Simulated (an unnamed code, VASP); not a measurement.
# Cross-check of Zr8C (C/Zr(0001)) between VASP and the unnamed code, part 2 of 2

One calculation is typed for both programs; each brings its own data sets. How far apart do they land? The structure shown is the start of the unnamed-code relaxation below; VASP solves that cell, so the two are compared at the walk's first step.

VASP 6.6.1 and the unnamed code.

So far: The starting structure; the unnamed code: relaxation, PBE.

### Step 3. VASP: single point, PBE, start cell

Level of this step: PBE; plane waves and PAW (Zr_sv, C) (VASP).

The same cell, functional, mesh and smearing now go to VASP, with its own data sets.

Lines of VASP's logs that name or quote its potential files are left out.

INCAR reads:

```
SYSTEM = Zr8C
PREC = Accurate
ENCUT = 520
EDIFF = 1E-06
NELM = 120
ISMEAR = -1
SIGMA = 0.1
LREAL = .FALSE.
ALGO = Normal
GGA = PE
NBANDS = 124
LASPH = .TRUE.
LORBIT = 11
LWAVE = .FALSE.
LCHARG = .FALSE.
ISIF = 2
LDIPOL = .TRUE.
IDIPOL = 3
DIPOL = 0.5 0.5 0.492
LVHAR = .TRUE.
GGA_COMPAT = .FALSE.
NELMDL = -8
KPAR = 4
```

POSCAR reads:

```
Zr8C
1.0
    6.4600000000      0.0000000000      0.0000000000
    3.2300000000      5.5945241084      0.0000000000
    0.0000000000      0.0000000000     27.4751846070
Zr C
16 2
Direct
    0.3333333664      0.3333332673      0.3275683177
    0.0000000000      0.0000000000      0.4212053591
    0.3333333664      0.3333332673      0.5184663617
    0.0000000000      0.0000000000      0.6072612155
    0.3333333712      0.8333332576      0.3275683177
    0.0000000049      0.4999999903      0.4212053591
    0.3333333712      0.8333332576      0.5184663617
    0.0000000049      0.4999999903      0.6072612155
    0.8333333664      0.3333332673      0.3275683177
    0.5000000000      0.0000000000      0.4212053591
    0.8333333664      0.3333332673      0.5184663617
    0.5000000000      0.0000000000      0.6072612155
    0.8333333712      0.8333332576      0.3275683177
    0.5000000048      0.4999999903      0.4212053591
    0.8333333712      0.8333332576      0.5184663617
    0.5000000048      0.4999999903      0.6072612155
    0.1666666385      0.1666667230      0.6724316966
    0.6666666385      0.1666667230      0.6724316966
```

KPOINTS reads:

```
Automatic mesh
0
Gamma
6 6 1
0 0 0
```

The projector-augmented-wave data sets are Zr_sv and C (PBE family, release 64).

The run is started by

```bash
> mpirun -np 4 vasp_std
```

Numbers of over 12 decimals in the logs are rounded to 6 here.

Log:

```text
[banner, memory and clock lines left out]
running    4 mpi-ranks, on    1 nodes
 distrk:  each k-point on    1 cores,    4 groups
 distr:  one band on    1 cores,    1 groups

 POSCAR found type information on POSCAR ZrC
 POSCAR found :  2 types and      18 ions
|                                                                             |
|               ----> ADVICE to this user running VASP <----                  |
|                                                                             |
|     You have a (more or less) 'large supercell' and for larger cells it     |
|     might be more efficient to use real-space projection operators.         |
|     Therefore, try LREAL= Auto in the INCAR file.                           |
|     Mind: For very accurate calculation, you might also keep the            |
|     reciprocal projection scheme (i.e. LREAL=.FALSE.).                      |
|                                                                             |

 LDA part: xc-table for (Slater+PW92), standard interpolation
 POSCAR, INCAR and KPOINTS ok, starting setup
 FFT: planning ... GRIDC
 FFT: planning ... GRID_SOFT
 FFT: planning ... GRID
 WAVECAR not read
 entering main loop
       N       E                     dE             d eps       ncg     rms          rms(c)
DAV:   1     0.216668618192E+04    0.21667E+04   -0.10031E+05  3784   0.142E+03
DAV:   2     0.701738695554E+02   -0.20965E+04   -0.20506E+04  3764   0.435E+02
DAV:   3    -0.121896460106E+03   -0.19207E+03   -0.18631E+03  5032   0.944E+01
DAV:   4    -0.151079411148E+03   -0.29183E+02   -0.28808E+02  5808   0.347E+01
DAV:   5    -0.155939630253E+03   -0.48602E+01   -0.48512E+01  5032   0.995E+00
DAV:   6    -0.156052695312E+03   -0.11307E+00   -0.11270E+00  4984   0.224E+00
DAV:   7    -0.156062589630E+03   -0.98943E-02   -0.98766E-02  5040   0.494E-01
DAV:   8    -0.156063011268E+03   -0.42164E-03   -0.42059E-03  4464   0.843E-02    0.410E+01
DAV:   9    -0.452351801144E+03   -0.29629E+03   -0.17806E+03  4856   0.743E+01    0.548E+01
DAV:  10    -0.170251838901E+03    0.28210E+03   -0.21276E+03  4816   0.412E+01    0.301E+01
DAV:  11    -0.145244261814E+03    0.25008E+02   -0.47196E+02  4592   0.298E+01    0.192E+01
DAV:  12    -0.142947892991E+03    0.22964E+01   -0.97298E+01  4848   0.152E+01    0.896E+00
DAV:  13    -0.142118031493E+03    0.82986E+00   -0.25635E+01  4752   0.776E+00    0.669E+00
DAV:  14    -0.142117185297E+03    0.84620E-03   -0.26914E+00  4720   0.309E+00    0.612E+00
[...]
DAV:  34    -0.141687432531E+03   -0.15167E-04   -0.89694E-07  2344   0.265E-03    0.204E-03
DAV:  35    -0.141687445669E+03   -0.13138E-04   -0.12664E-06  2520   0.254E-03    0.245E-03
DAV:  36    -0.141687450189E+03   -0.45203E-05   -0.27650E-07  2216   0.140E-03    0.745E-04
DAV:  37    -0.141687455657E+03   -0.54685E-05   -0.30191E-07  2280   0.126E-03    0.114E-03
DAV:  38    -0.141687459396E+03   -0.37389E-05   -0.14519E-07  2128   0.621E-04    0.921E-04
DAV:  39    -0.141687463007E+03   -0.36109E-05   -0.19297E-07  2232   0.600E-04    0.396E-04
DAV:  40    -0.141687464200E+03   -0.11926E-05   -0.52171E-08  1888   0.479E-04    0.250E-04
DAV:  41    -0.141687464923E+03   -0.72334E-06   -0.42439E-08  1912   0.318E-04
   1 F= -.14168746E+03 E0= -.14125296E+03  d E =-.869014E+00
```

Hardware: 4 MPI ranks of AMD EPYC 7R13 (Zen 3), shared host.

Parts of OUTCAR (step 3):

```text
ion  position               nearest neighbor table
   1  0.333  0.333  0.328-  10 3.18  14 3.18   6 3.18   5 3.23  13 3.23   9 3.23   9 3.23  13 3.23
                             5 3.23
   2  0.000  0.000  0.421-   9 3.18   5 3.18  13 3.18   6 3.23  14 3.23  10 3.23  10 3.23   6 3.23
                            14 3.23  11 3.26   7 3.26  15 3.26
   3  0.333  0.333  0.518-  12 3.07  16 3.07   8 3.07   7 3.23  15 3.23  11 3.23  11 3.23  15 3.23
                             7 3.23  10 3.26  14 3.26   6 3.26
   4  0.000  0.000  0.607-  17 2.59  18 2.59  11 3.07   7 3.07  15 3.07   8 3.23  16 3.23  12 3.23
                            12 3.23   8 3.23  16 3.23
   5  0.333  0.833  0.328-  14 3.18  10 3.18   2 3.18   1 3.23   9 3.23  13 3.23  13 3.23   9 3.23
                             1 3.23
   6  0.000  0.500  0.421-  13 3.18   1 3.18   9 3.18  10 3.23   2 3.23  14 3.23  14 3.23   2 3.23
                            10 3.23  15 3.26   3 3.26  11 3.26
   7  0.333  0.833  0.518-  16 3.07  12 3.07   4 3.07   3 3.23  11 3.23  15 3.23  15 3.23  11 3.23
                             3 3.23  14 3.26  10 3.26   2 3.26
   8  0.000  0.500  0.607-  17 2.59  15 3.07   3 3.07  11 3.07  12 3.23   4 3.23  16 3.23  16 3.23
                             4 3.23  12 3.23
   9  0.833  0.333  0.328-   2 3.18   6 3.18  14 3.18  13 3.23   5 3.23   1 3.23   1 3.23   5 3.23
                            13 3.23
  10  0.500  0.000  0.421-   1 3.18   5 3.18  13 3.18   6 3.23  14 3.23   2 3.23   2 3.23  14 3.23
                             6 3.23   3 3.26   7 3.26  15 3.26
  11  0.833  0.333  0.518-   4 3.07   8 3.07  16 3.07  15 3.23   7 3.23   3 3.23   3 3.23   7 3.23
                            15 3.23   2 3.26   6 3.26  14 3.26
  12  0.500  0.000  0.607-  18 2.59  17 2.59   3 3.07   7 3.07  15 3.07   8 3.23  16 3.23   4 3.23
                             4 3.23  16 3.23   8 3.23
  13  0.833  0.833  0.328-   6 3.18   2 3.18  10 3.18   9 3.23   1 3.23   5 3.23   5 3.23   1 3.23
                             9 3.23
  14  0.500  0.500  0.421-   5 3.18   1 3.18   9 3.18  10 3.23   2 3.23   6 3.23   6 3.23   2 3.23
                            10 3.23   7 3.26   3 3.26  11 3.26
  15  0.833  0.833  0.518-   8 3.07   4 3.07  12 3.07  11 3.23   3 3.23   7 3.23   7 3.23   3 3.23
                            11 3.23   6 3.26   2 3.26  10 3.26
  16  0.500  0.500  0.607-  18 2.59   7 3.07   3 3.07  11 3.07  12 3.23   4 3.23   8 3.23   8 3.23
                             4 3.23  12 3.23
  17  0.167  0.167  0.672-   8 2.59   4 2.59  12 2.59
  18  0.667  0.167  0.672-  16 2.59  12 2.59   4 2.59

  LATTYP: Found a hexagonal cell.
 ALAT       =     6.4600000000
 C/A-ratio  =     4.2531245522

 Subroutine GETGRP returns: Found  2 space group operations
 (whereof  2 operations were pure point group operations)

The static configuration has the point symmetry C_1h.

 Found     13 irreducible k-points:

   k-points           NKPTS =     13   k-points in BZ     NKDIM =     13   number of bands    NBANDS=    124

   dimension x,y,z NGX =    48 NGY =   48 NGZ =  210
   dimension x,y,z NGXF=    96 NGYF=   96 NGZF=  420

   ENCUT  =  520.0 eV  38.22 Ry    6.18 a.u.  12.01 12.01 51.09*2*pi/ulx,y,z

   NELECT =     200.0000    total number of electrons

 k-points in reciprocal lattice and weights: Automatic mesh
   0.00000000  0.00000000  0.00000000       0.028
   0.16666667 -0.00000000  0.00000000       0.111
   0.00000000  0.16666667  0.00000000       0.056
   0.33333333 -0.00000000  0.00000000       0.111
   0.00000000  0.33333333  0.00000000       0.056
   0.50000000 -0.00000000  0.00000000       0.056
   0.00000000  0.50000000  0.00000000       0.028
   0.33333333  0.16666667  0.00000000       0.056
   0.16666667  0.33333333  0.00000000       0.111
   0.50000000  0.16666667  0.00000000       0.111
   0.33333333  0.50000000  0.00000000       0.111
  -0.16666667  0.33333333  0.00000000       0.111
  -0.33333333  0.33333333  0.00000000       0.056

 dipolmoment           0.000000      0.000000      0.391054 electrons x Angstroem

 average (electrostatic) potential at core
       1 -83.5433       2 -83.2182       3 -83.0714       4 -83.2067       5 -83.5409
       6 -83.1998       7 -83.0632       8 -83.3889       9 -83.5433      10 -83.2182
      11 -83.0714      12 -83.2067      13 -83.5409      14 -83.1998      15 -83.0632
      16 -83.3889      17 -54.6598      18 -54.6598

 E-fermi :   0.3757

 k-point     1 :       0.0000    0.0000    0.0000
  band No.  band energies     occupation
    ...
     91      -0.4672      1.99956
     92      -0.0496      1.97196
     93      -0.0169      1.96133
     94       0.1188      1.85773
     95       0.2460      1.57070
     96       0.6074      0.17944
     97       0.6728      0.09753
     98       0.6876      0.08465
     99       0.6988      0.07608
    100       0.7968      0.02924
    ...

 k-point     2 :       0.1667   -0.0000    0.0000
  band No.  band energies     occupation
    ...
     92      -0.1097      1.98453
     93      -0.0413      1.96957
     94       0.1340      1.83624
     95       0.1514      1.80823
     96       0.3853      0.95245
     97       0.5833      0.22289
     98       0.5962      0.19863
     99       0.6390      0.13415
    100       0.6855      0.08641
    101       0.7217      0.06097
    ...

 k-point     3 :       0.0000    0.1667    0.0000
  band No.  band energies     occupation
    ...
     91      -0.4385      1.99942
     92      -0.0661      1.97618
     93      -0.0644      1.97577
     94       0.0758      1.90509
     95       0.1549      1.80198
     96       0.5884      0.21310
     97       0.5959      0.19926
     98       0.6175      0.16371
     99       0.6247      0.15311
    100       0.7052      0.07148
    ...

  Total       -8.5503667     -7.7210271    -14.6465140      0.0000000     -0.6184511      0.0000000
  in kB      -13.7961858    -12.4580300    -23.6324401      0.0000000     -0.9978830      0.0000000
  external PRESSURE =     -16.6288853 kB  Pullay stress =       0.0000000 kB

  energy-cutoff  :      520.00
  volume of cell :      992.97
      direct lattice vectors                 reciprocal lattice vectors
     6.460000000  0.000000000  0.000000000     0.154798762 -0.089373107  0.000000000
     3.230000000  5.594524108  0.000000000     0.000000000  0.178746213  0.000000000
     0.000000000  0.000000000 27.475184607     0.000000000  0.000000000  0.036396480

 POSITION                                       TOTAL-FORCE (eV/Angst)
 -----------------------------------------------------------------------------------
      3.23000      1.86484      9.00000        -0.000000     -0.008096      0.473240
      0.00000      0.00000     11.57269        -0.000000     -0.007127     -0.442091
      3.23000      1.86484     14.24496        -0.000000      0.037062     -0.288584
      0.00000      0.00000     16.68461         0.000000      1.146961      2.828648
      4.84500      4.66210      9.00000        -0.000000      0.007489      0.479914
      1.61500      2.79726     11.57269        -0.000000      0.015761     -0.468542
      4.84500      4.66210     14.24496        -0.000000     -0.037633     -0.546828
      1.61500      2.79726     16.68461         0.000000     -1.002973      1.658858
      6.46000      1.86484      9.00000        -0.000000     -0.008096      0.473240
      3.23000      0.00000     11.57269        -0.000000     -0.007127     -0.442091
      6.46000      1.86484     14.24496        -0.000000      0.037062     -0.288584
      3.23000      0.00000     16.68461         0.000000      1.146961      2.828648
      8.07500      4.66210      9.00000        -0.000000      0.007489      0.479914
      4.84500      2.79726     11.57269        -0.000000      0.015761     -0.468542
      8.07500      4.66210     14.24496        -0.000000     -0.037633     -0.546828
      4.84500      2.79726     16.68461         0.000000     -1.002973      1.658858
      1.61500      0.93242     18.47518        -0.000000     -0.151444     -3.694615
      4.84500      0.93242     18.47518        -0.000000     -0.151444     -3.694615
 -----------------------------------------------------------------------------------
    total drift:                               -0.000002     -0.000002      0.000308

  FREE ENERGIE OF THE ION-ELECTRON SYSTEM (eV)
  ---------------------------------------------------
  free  energy   TOTEN  =      -141.6874649232 eV

  energy  without entropy=     -140.8184512349  energy(sigma->0) =     -141.25295808

 vacuum level on the upper side and lower side of the slab         6.507         4.549

 total charge
# of ion       s       p       d       tot
------------------------------------------
    1        2.237   5.931   1.608   9.776
    2        2.229   5.958   1.609   9.797
    3        2.234   5.963   1.640   9.837
    4        2.221   5.962   1.592   9.774
    5        2.237   5.931   1.608   9.776
    6        2.229   5.959   1.609   9.797
    7        2.233   5.960   1.652   9.846
    8        2.227   5.949   1.609   9.785
    9        2.237   5.931   1.608   9.776
   10        2.229   5.958   1.609   9.797
   11        2.234   5.963   1.640   9.837
   12        2.221   5.962   1.592   9.774
   13        2.237   5.931   1.608   9.776
   14        2.229   5.959   1.609   9.797
   15        2.233   5.960   1.652   9.846
   16        2.227   5.949   1.609   9.785
   17        0.978   1.089   0.000   2.067
   18        0.978   1.089   0.000   2.067
--------------------------------------------------
tot         37.649  97.406  25.852 160.907

[... 3 further parts left out ...]
```

### Step 4. Comparison

Known differences besides the potentials themselves: the cutoff is 420 eV in the unnamed code and 520 eV in VASP. Total energies have different zeros and are not compared.

Forces on 8 of the 18 atoms, those with the largest forces and the largest differences (eV/Å; atoms numbered as in POSCAR):

```tsv
atom	unnamed code x, y, z	VASP x, y, z
Zr4	0.000, 1.149, 2.829	0.000, 1.147, 2.829
Zr6	0.000, 0.016, -0.466	0.000, 0.016, -0.469
Zr7	0.000, -0.038, -0.546	0.000, -0.038, -0.547
Zr8	0.000, -1.005, 1.658	0.000, -1.003, 1.659
Zr12	0.000, 1.149, 2.829	0.000, 1.147, 2.829
Zr16	0.000, -1.005, 1.658	0.000, -1.003, 1.659
C17	0.000, -0.151, -3.702	0.000, -0.151, -3.695
C18	0.000, -0.151, -3.702	0.000, -0.151, -3.695
```

The forces differ by 1.7 meV/Å r.m.s., which is 0.2 % of the r.m.s. force of 1.018 eV/Å (both taken over all components). Where the cell holds vacuum, a pressure given here is an average over it and none of the material.

### Step 5. Summary of results

```
r.m.s. force difference (single point, PBE, start cell) : 0.17 % of the r.m.s. force
```

In words: The r.m.s. force difference is 0.17 % of the r.m.s. force (single point, PBE, start cell), within the 3 % picked in this series as the mark of a large difference. VASP runs on this material, other cells and data sets included, that failed, so that no pair exists: single point, PBE (timeout). How closely two codes agree says nothing of how well the functional describes the real material.

[Lines on the potential files, build, host, timing and source positions are cut from VASP's logs without a mark.]

[Logs are printed without paths, hosts, clocks, repeated set-up lines and the standing remarks that a program may print on its own settings, such as how far it seeks lower states.]

[Hosts, paths, dates, database ids (printed as entryN), source tags and the programs' standing remarks are cut or masked in the printed files.]

[VASP runs that did not converge can be left out without a line of their own.]
